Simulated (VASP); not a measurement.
Input:

```yaml
crystal:
  lattice:
    - [0.00000, 2.74121, 2.74121]
    - [2.74121, 0.00000, 2.74121]
    - [2.74121, 2.74121, 0.00000]
  atoms:
    - { symbol: Ce, position: [0.00000, 0.00000, 0.00000] }
    - { symbol: H, position: [0.75000, 0.75000, 0.75000] }
    - { symbol: H, position: [0.25000, 0.25000, 0.25000] }
```

All values below come from r2SCAN meta-GGA, VASP's PBE PAW potentials (set 64) (plane waves; VASP). Numerical set-up: 480 eV cut-off, 10×10×10 Γ-centred mesh, first-order Methfessel-Paxton smearing of 0.10 eV, potentials Ce H.

The run has a spin-polarised start.

What does the run give for the cell moment, energy per atom (σ→0), band gap (on the k-mesh) with the smallest direct gap where there is one?

```json
{
  "band gap (on the k-mesh)": "none (metal, semimetal or under 0.01 eV)",
  "cell_moment": "1.06 μB",
  "energy per atom (σ→0)": "-13.174 eV/atom"
}
```

Give the moment on each site (PAW-sphere projection).

```json
[
 {"site": "Ce1", "moment (μB)": "0.89"},
 {"site": "H2", "moment (μB)": "-0.01"},
 {"site": "H3", "moment (μB)": "-0.01"}
]
```

The structure comes from a computed database's CeH2 entry (Fm-3m); how it stands against other phases isn't given here. It was relaxed first.
